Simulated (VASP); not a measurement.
Level of theory: vdW-DF2, VASP's PBE PAW potentials (set 64) (plane waves; VASP).

VASP ran on this input.

POSCAR:
```
InAs
1.0
  0.0000000000   3.0300000000   3.0300000000
  3.0300000000   0.0000000000   3.0300000000
  3.0300000000   3.0300000000   0.0000000000
In As
1 1
Cart
  0.0000000000   0.0000000000   0.0000000000
  1.5150000000   1.5150000000   1.5150000000
```

**KPOINTS**
```
Regular mesh
0
Gamma
7 7 7
```

### INCAR
```
SYSTEM = InAs
PREC = Accurate
ENCUT = 520
EDIFF = 1E-6
NELM = 100
ALGO = Normal
LREAL = .FALSE.
LASPH = .TRUE.
ISMEAR = 0
SIGMA = 0.05
GGA = ML
ZAB_VDW = -1.8867
LUSE_VDW = .TRUE.
AGGAC = 0.0
LMAXMIX = 4
LWAVE = .FALSE.
LCHARG = .FALSE.
IBRION = 2
ISIF = 3
NSW = 60
EDIFFG = -0.01
```

POTCAR, in this order: In_d As (PBE.64 set). Program: vasp_std.

The run wrote:

**OSZICAR**
```
       N       E                     dE             d eps       ncg     rms          rms(c)
DAV:   1     0.124150198723E+03    0.12415E+03   -0.86699E+03   520   0.150E+03
DAV:   2     0.664200038470E+01   -0.11751E+03   -0.11396E+03   520   0.333E+02
DAV:   3    -0.230189304099E+01   -0.89439E+01   -0.88748E+01   680   0.955E+01
DAV:   4    -0.253933238303E+01   -0.23744E+00   -0.23710E+00   595   0.175E+01
DAV:   5    -0.254870875810E+01   -0.93764E-02   -0.93760E-02   787   0.302E+00    0.470E+00
DAV:   6    -0.217265916317E+01    0.37605E+00   -0.69478E-01   726   0.137E+01    0.257E+00
DAV:   7    -0.214173873254E+01    0.30920E-01   -0.22290E-01   626   0.358E+00    0.724E-01
DAV:   8    -0.214022948646E+01    0.15092E-02   -0.15377E-02   610   0.170E+00    0.319E-01
DAV:   9    -0.214029298543E+01   -0.63499E-04   -0.25773E-03   656   0.674E-01    0.196E-01
DAV:  10    -0.214032857021E+01   -0.35585E-04   -0.18527E-04   652   0.134E-01    0.103E-01
DAV:  11    -0.214033635216E+01   -0.77819E-05   -0.10759E-04   653   0.181E-01    0.113E-01
DAV:  12    -0.214033536879E+01    0.98337E-06   -0.21459E-05   555   0.479E-02    0.754E-03
DAV:  13    -0.214033546874E+01   -0.99946E-07   -0.10406E-06   441   0.782E-03
   1 F= -.21403355E+01 E0= -.21402230E+01  d E =-.214034E+01
       N       E                     dE             d eps       ncg     rms          rms(c)
DAV:   1    -0.801944526966E+01   -0.58791E+01   -0.19245E+02   670   0.352E+02    0.132E+01
DAV:   2    -0.347445067178E+01    0.45450E+01   -0.10180E+01   630   0.622E+01    0.576E+00
DAV:   3    -0.237040265098E+01    0.11040E+01   -0.44784E+00   655   0.383E+01    0.144E+00
DAV:   4    -0.234444852138E+01    0.25954E-01   -0.23495E-01   625   0.732E+00    0.100E+00
DAV:   5    -0.233160776320E+01    0.12841E-01   -0.10754E-02   762   0.110E+00    0.386E-01
DAV:   6    -0.232924211191E+01    0.23657E-02   -0.52323E-03   718   0.141E+00    0.167E-01
DAV:   7    -0.232904759470E+01    0.19452E-03   -0.18258E-03   620   0.835E-01    0.516E-02
DAV:   8    -0.232900442705E+01    0.43168E-04   -0.36369E-04   680   0.380E-01    0.136E-02
DAV:   9    -0.232900631751E+01   -0.18905E-05   -0.93263E-06   755   0.477E-02    0.894E-03
DAV:  10    -0.232900569625E+01    0.62126E-06   -0.15200E-06   300   0.222E-02
   2 F= -.23290057E+01 E0= -.23288933E+01  d E =-.188670E+00
       N       E                     dE             d eps       ncg     rms          rms(c)
DAV:   1    -0.273766732700E+01   -0.40866E+00   -0.96249E+00   660   0.582E+01    0.404E+00
DAV:   2    -0.239469868967E+01    0.34297E+00   -0.83589E-01   625   0.223E+01    0.132E+00
DAV:   3    -0.234652128548E+01    0.48177E-01   -0.15602E-01   675   0.798E+00    0.818E-01
DAV:   4    -0.234578313061E+01    0.73815E-03   -0.52819E-03   535   0.717E-01    0.567E-01
DAV:   5    -0.234468291463E+01    0.11002E-02   -0.86862E-04   756   0.338E-01    0.195E-01
DAV:   6    -0.234464443347E+01    0.38481E-04   -0.21158E-04   780   0.158E-01    0.339E-02
DAV:   7    -0.234463688059E+01    0.75529E-05   -0.14656E-05   605   0.357E-02    0.620E-03
DAV:   8    -0.234463530038E+01    0.15802E-05   -0.61604E-07   350   0.723E-03    0.344E-03
DAV:   9    -0.234463570147E+01   -0.40109E-06   -0.10916E-07   285   0.369E-03
   3 F= -.23446357E+01 E0= -.23445233E+01  d E =-.204300E+00
       N       E                     dE             d eps       ncg     rms          rms(c)
DAV:   1    -0.234606589144E+01   -0.14306E-02   -0.37056E-02   665   0.387E+00    0.232E-01
DAV:   2    -0.234485816498E+01    0.12077E-02   -0.27170E-03   625   0.119E+00    0.835E-02
DAV:   3    -0.234465808114E+01    0.20008E-03   -0.67252E-04   675   0.531E-01    0.458E-02
DAV:   4    -0.234465384409E+01    0.42371E-05   -0.21619E-05   535   0.499E-02    0.332E-02
DAV:   5    -0.234464336925E+01    0.10475E-04   -0.28937E-06   535   0.197E-02    0.125E-02
DAV:   6    -0.234463996536E+01    0.34039E-05   -0.72175E-07   280   0.110E-02    0.133E-03
DAV:   7    -0.234464024803E+01   -0.28267E-06   -0.22987E-07   265   0.753E-03
   4 F= -.23446402E+01 E0= -.23445278E+01  d E =-.204305E+00
```

File OUTCAR:
```
------------------------ aborting loop because EDIFF is reached ----------------------------------------
  FORCE on cell =-STRESS in cart. coord.  units (eV):
  Direction    XX          YY          ZZ          XY          YZ          ZX
  --------------------------------------------------------------------------------------
  Total       -0.0174323     -0.0174323     -0.0174323      0.0000000      0.0000000     -0.0000000
  in kB       -0.4300621     -0.4300621     -0.4300621      0.0000000      0.0000000     -0.0000000
  external PRESSURE =      -0.4300621 kB  Pullay stress =       0.0000000 kB
  volume of cell :       64.94
      direct lattice vectors                 reciprocal lattice vectors
    -0.000000000  3.190322988  3.190322988    -0.156723944  0.156723944  0.156723944
     3.190322988  0.000000000  3.190322988     0.156723944 -0.156723944  0.156723944
     3.190322988  3.190322988 -0.000000000     0.156723944  0.156723944 -0.156723944
  FREE ENERGIE OF THE ION-ELECTRON SYSTEM (eV)
  ---------------------------------------------------
  free  energy   TOTEN  =        -2.3446402480 eV

  energy  without entropy=       -2.3444153757  energy(sigma->0) =       -2.34452781

 reached required accuracy - stopping structural energy minimisation
```
(Selected blocks of OUTCAR.)

CONTCAR:
```
InAs
   1.00000000000000
    -0.0000000000000000    3.1903229876527028    3.1903229876527028
     3.1903229876527028    0.0000000000000000    3.1903229876527028
     3.1903229876527028    3.1903229876527028   -0.0000000000000000
  In              As
     1     1
Direct
     0.0000000000000000    0.0000000000000000    0.0000000000000000
     0.2500000000000000    0.2500000000000000    0.2500000000000000
```

File OUTCAR:
```
 val. band max:        3.0753200495   @ k =   0.0000   0.0000   0.0000

 cond. band min:       3.5665614233   @ k =   0.4286   0.0000   0.0000


 Fermi energy:         3.0905478150

 k-point     1 :       0.0000    0.0000    0.0000
  band No.  band energies     occupation
      1     -11.1960      2.00000
      2     -11.1960      2.00000
      3     -11.1960      2.00000
      4     -11.1219      2.00000
      5     -11.1219      2.00000
      6      -7.9882      2.00000
      7       1.7815      2.00000
      8       3.0753      1.33334
      9       3.0753      1.33334
     10       3.0753      1.33332
     11       6.8296      0.00000
     12       6.8296      0.00000
     13       6.8296      0.00000

 k-point     2 :       0.1429    0.0000    0.0000
  band No.  band energies     occupation
      1     -11.2079      2.00000
      2     -11.1920      2.00000
      3     -11.1920      2.00000
      4     -11.1219      2.00000
      5     -11.1219      2.00000
      6      -7.8375      2.00000
      7       0.6553      2.00000
      8       2.8908      2.00000
      9       2.8908      2.00000
     10       3.6682      0.00000
     11       6.9178      0.00000
     12       7.1104      0.00000
     13       7.1104      0.00000

 k-point     3 :       0.2857    0.0000    0.0000
  band No.  band energies     occupation
      1     -11.2340      2.00000
      2     -11.1840      2.00000
      3     -11.1840      2.00000
      4     -11.1207      2.00000
      5     -11.1207      2.00000
      6      -7.4478      2.00000
      7      -0.8650      2.00000
      8       2.5527      2.00000
      9       2.5527      2.00000
     10       3.7357      0.00000
     11       7.5051      0.00000
     12       7.5051      0.00000
     13       7.9933      0.00000

 k-point     4 :       0.4286    0.0000    0.0000
  band No.  band energies     occupation
      1     -11.2543      2.00000
      2     -11.1790      2.00000
      3     -11.1790      2.00000
...
```

Energy and stress use the plane-wave basis of the starting cell. Unless said otherwise, spin-orbit coupling is left out, though it shifts the bands of the heavy elements here.

The compound is InAs in the zinc blende structure. This run relaxes it. The band edges that VASP prints don't bound a gap: at Γ the threefold level at 3.0753 eV is only partly filled, so the gap is zero at this level of theory. The single level at 1.7815 eV, which should be the conduction band's edge, has fallen below it. Real InAs is a semiconductor. Symmetry was kept, so distortions that lower it aren't found.
